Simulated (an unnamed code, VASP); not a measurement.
# HfS2 in two plane-wave programs

Aim: how closely do two programs agree when they are given the same cell, functional and k mesh? The cell is taken from a series of runs on this material, whose earlier steps may have relaxed, scaled, displaced or heated it; both programs get it as it stands.

Method: plane waves, with VASP 6.6.1 beside it; PBE with D3(BJ), in the unnamed code.

### Step 1. Starting point

The cell holds 3 atoms: 1 Hf and 2 S. Cell: a = 3.618 Å, b = 3.618 Å, c = 29.600 Å, α = 90.0°, β = 90.0°, γ = 120.0°. Vacuum lies along c.

### Step 2. The unnamed code: zone-centre phonons, PBE with D3(BJ)

The unnamed code runs on its PAW soft_1 files.

Second derivatives magnify differences that forces hide, and they need a tight electronic threshold.

Contents of input.yaml:

```yaml
crystal:
  lattice:
    - [3.6182687163, 0.0, 0.0]
    - [-1.8091343582, 3.133512626, 0.0]
    - [0.0, 0.0, 29.600032]
  atoms:
    - { symbol: Hf, position: [0.0, 0.0, 0.3192564116] }
    - { symbol: S, position: [0.3333333333, 0.6666666667, 0.3684270214] }
    - { symbol: S, position: [0.6666666667, 0.3333333333, 0.2700858018] }
  periodic: [true, true, false]
kpoints:
  mp_grid: { grid: [9, 9, 1] }
hamiltonian:
  xc: pbe
  dispersion: d3bj
  pseudopotentials: { kind: paw, paw: { folder: soft_1 } }
scf:
  occupations: { method: fixed }
output:
  eigenvalues: true
phonons:
  method: dfpt
```

Command:

```
dft run input.yaml --threads 8 --pin off --max-ram 20480MiB --backend cpu --events-out ev --progress --plain --runs-dir out
```

Numbers of over 12 decimals in the logs are rounded to 6 here.

The program printed:

```text
Warning: crystal.symmetry: narrowed to the stabiliser of the run's FFT grids — unitary ops 12 → 6. A phonons.method: dfpt run fills in the rows of the dynamical matrix that it does not solve by its symmetry operations, which is exact only for operations that map its FFT grids onto themselves: filled in by any other, the frequencies could depend on the order in which like atoms are typed, or, by more than the grids' own error, on where the crystal sits among the grids' points. Excluded: 6 operations. The run can therefore solve more perturbations, solve them on more k-points, or both, and cost more. [rest of the remark cut]
Engine: dft, aarch64-unknown-linux-gnu
Pseudopotentials: kind: paw
Pseudopotential: Hf, paw, valence charge 26, recommended cutoff 420 eV (normal), soft_1/Hf.paw
Pseudopotential: S, paw, valence charge 6, recommended cutoff 420 eV (normal), soft_1/S.paw
Functional definition: PBE
  parameter kappa = 0.804
  parameter beta = 0.066725
  exchange = pbe_x(kappa = kappa, mu = beta*pi^2/3)
  correlation = pbe_c(beta = beta)
Crystal: 3 atoms, lattice volume = 335.602 Å³
Basis set: ecut = 420 eV, 6447 PW (Γ), exchange–correlation on 50×50×400 points (8 copies of the dense FFT grid, shifted against one another)
Bands: 23, of which v1, the nominal top of the filled ones, is band 19 counted from 1 (18 counted from 0)
Symmetry: 12 space group operations
k-points: 25 of 81 (irreducible under 2 space group operations, time reversal used)
Non-local potential: Hf, projectors of the file, l = 0: 3, l = 1: 2, l = 2: 2, l = 3: 3
Non-local potential: S, projectors of the file, l = 0: 2, l = 1: 2, l = 2: 1
PAW form: soft (Blöchl's): semilocal exchange-correlation on the pseudo side does not see the compensation charge
PAW one-centre angular grid: Hf, 590 points (default); XC on 64 Gauss nodes
PAW one-centre angular grid: S, 110 points (default); XC on 64 Gauss nodes
Initial density: superposition of atomic densities (neutral atoms: chi_scale 0, normalization atom)
Initial wavefunctions: pseudopotential atomic-orbital guess
Functional: x = pbe(κ = 0.804, μ = 0.219515), c = pbe(β = 0.066725)
SCF iter   1: F=—  HF=-17532.619617 eV  |F-HF|=—  |Δ(HF+E_count)|=         —  Δρ=2.36e-2  dr2=3.02e0  ethr=3.10e-3  ⟨swp⟩=7.4  Hψ=3337  notcnv=0  defer=44
preconditioner: auto → none  [insulator: Δε(μ)=2.189 eV  Ē_g=11.545 eV  n_scr=16 (ndim 8)  ℏωp=11.1 eV  f_vac=0.773  ε∞_Penn≈1.9]
SCF iter   2: F=—  HF=-17531.940411 eV  |F-HF|=—  |Δ(HF+E_count)|=   6.79e-1  Δρ=1.26e-2  dr2=1.06e0  ethr=3.10e-3  ⟨swp⟩=4.4  Hψ=1659  notcnv=0  defer=41
SCF iter   3: F=—  HF=-17531.770676 eV  |F-HF|=—  |Δ(HF+E_count)|=   1.70e-1  Δρ=6.35e-3  dr2=2.73e-1  ethr=2.79e-3  ⟨swp⟩=4.6  Hψ=1382  notcnv=0  defer=48
SCF iter   4: F=—  HF=-17531.726002 eV  |F-HF|=—  |Δ(HF+E_count)|=   4.47e-2  Δρ=3.20e-3  dr2=2.89e-2  ethr=7.19e-4  ⟨swp⟩=3.6  Hψ=1126  notcnv=0  defer=48
SCF iter   5: F=—  HF=-17531.727496 eV  |F-HF|=—  |Δ(HF+E_count)|=   1.49e-3  Δρ=8.83e-4  dr2=1.48e-3  ethr=7.60e-5  ⟨swp⟩=3.8  Hψ=1408  notcnv=0  defer=49
SCF iter   6: F=—  HF=-17531.726930 eV  |F-HF|=—  |Δ(HF+E_count)|=   5.67e-4  Δρ=2.55e-4  dr2=3.40e-4  ethr=3.90e-6  ⟨swp⟩=2.9  Hψ=1326  notcnv=0  defer=50
SCF iter   7: F=—  HF=-17531.726861 eV  |F-HF|=—  |Δ(HF+E_count)|=   6.87e-5  Δρ=3.57e-5  dr2=6.03e-6  ethr=8.95e-7  ⟨swp⟩=3.7  Hψ=1378  notcnv=0  defer=49
SCF iter   8: F=—  HF=-17531.726860 eV  |F-HF|=—  |Δ(HF+E_count)|=   1.22e-6  Δρ=9.35e-6  dr2=3.22e-7  ethr=1.59e-8  ⟨swp⟩=3.6  Hψ=1298  notcnv=0  defer=49
SCF iter   9: F=—  HF=-17531.726833 eV  |F-HF|=—  |Δ(HF+E_count)|=   2.69e-5  Δρ=4.38e-6  dr2=1.41e-7  ethr=8.47e-10  ⟨swp⟩=3.3  Hψ=1376  notcnv=0  defer=49
SCF iter  10: F=—  HF=-17531.726833 eV  |F-HF|=—  |Δ(HF+E_count)|=   2.81e-8  Δρ=7.22e-7  dr2=1.87e-9  ethr=3.70e-10  ⟨swp⟩=2.9  Hψ=948  notcnv=0  defer=49
SCF iter  11: F=—  HF=-17531.726833 eV  |F-HF|=—  |Δ(HF+E_count)|=   1.35e-9  Δρ=2.75e-7  dr2=1.54e-10  ethr=4.93e-12  ⟨swp⟩=3.9  Hψ=1466  notcnv=0  defer=49
SCF iter  12: F=-17531.726833 eV  HF=-17531.726833 eV  |F-HF|=7.28e-12  |Δ(HF+E_count)|=  1.82e-11  Δρ=1.05e-7  dr2=3.31e-11  ethr=1.00e-12  ⟨swp⟩=21.0  Hψ=6403  notcnv=0
SCF 1 converged in 12 iterations: F = -17531.726833 eV  dr2 = 3.31e-11
  greatest PAW one-centre occupation: 0.999 electrons in one spin orbital (limit 2), on the Hf atom at site 0 (counted from 0), in its partial waves of l = 0
DFPT response loops at Γ: preconditioner auto → none (the input reference at scf.mixing.eps_inf says where Resta's filter doesn't serve); β = 0.50; Broyden in place of MSR1
SCF converged after 12 iterations
Free energy (F): -17531.726833 eV
Harris-Foulkes:  -17531.726833 eV  (|F-HF|=7.28e-12)
Internal energy: -17531.726833 eV  (E = F + TS)
E sigma→0 (E₀):  -17531.726833 eV
Fermi energy:    -6.336306 eV
--- Per-component energies (eV) ---
  E_band       = -789.742323
  E_kinetic    = 616.002578
  E_local      = -80244.851279  (includes V_loc(G=0)·N_el)
  E_nonlocal   = 130.041707
  E_hartree    = 39603.657126
  E_xc         = -443.804184
  E_vxc        = -419.403383  (∫ρ·V_xc dr)
  E_paw        = -8914.809375  (= ΣΔE_a)
  E_vpaw       = -78.845502  (= ΣTr[D̂ρ^β])
  E_aug_tail   = 0.000082  (compensation charges beyond the density's cutoff)
  E_ewald      = 31722.721611
  E_disp       = -0.685100  (pairwise vdW)
  E_smearing   = -0.000000  (= −TS)
  E_closure    = -0.000000  (closes the sum)
  Σ components = -17531.726833   (vs F -17531.726833, Δ=0.00e0)
--- Band table (eV; the first three rows and the last of 25) ---
  k-point 0: bands = [... 15 lower, -8.9560, -7.2630, -6.3363, -6.3363, -4.2803, -4.2803, -3.5761, -1.0298]
  k-point 1: bands = [... 15 lower, -8.8834, -7.1727, -6.9950, -6.6637, -4.2886, -3.8637, -3.3052, -1.2601]
  k-point 2: bands = [... 15 lower, -8.7410, -8.5096, -7.1493, -6.8571, -4.6089, -3.1529, -2.8000, -1.4145]
  k-point 24: bands = [... 15 lower, -8.9014, -8.6092, -8.3872, -7.3507, -3.7975, -3.4343, -2.0972, -1.1707]
--- Phonons (Γ-DFPT): 6 representative perturbations + reference, on 25 of 81 k-points (Σ response iterations 27) ---
  ASR residual: 8.003e-5 → 0.000e0 eV/Å²; symmetrization residual: 5.087e-6 eV/Å²
  The last average, over the group as it would stand without the narrowing to the FFT grids, took up to 5.889e-7 eV/Å² of the zone centre's force constants
  pairwise dispersion correction: d3bj (s6 = 1.0, s8 = 0.7875, a1 = 0.4289, a2_bohr = 4.4407), with the weights of each atom's references fixed at the reference crystal's, and the forces and stress that the weights' published response gives there kept as a pressure on the atom's counted neighbours (hamiltonian.dispersion)
  ASR residual per site (eV/Å²): 6.47e-6 8.00e-5 7.29e-5
  Γ frequencies (cm⁻¹): 0.00 0.00 0.00 146.33 146.33 252.95 252.95 320.25 320.59
  non-analytic LO–TO correction: not included (Born effective charges unavailable; polar crystals: no LO–TO splitting at Γ)
```

The job ended after 23 s (8 threads of Arm Neoverse V1, shared host; peak memory 1.3 GiB).

Reading the cycles: dr2 is the Hartree energy of the density residual (eV), the measure of convergence; HF is the Harris–Foulkes estimate of the energy, which meets the free energy F at convergence.

[end of part 1 of 2]

[Lines on the potential files, build, host, timing and source positions are cut from VASP's logs without a mark.]

[Logs are printed without paths, hosts, clocks, repeated set-up lines and the standing remarks that a program may print on its own settings, such as how far it seeks lower states.]

[Hosts, paths, dates, database ids (printed as entryN), source tags and the programs' standing remarks are cut or masked in the printed files.]

[VASP runs that did not converge can be left out without a line of their own.]
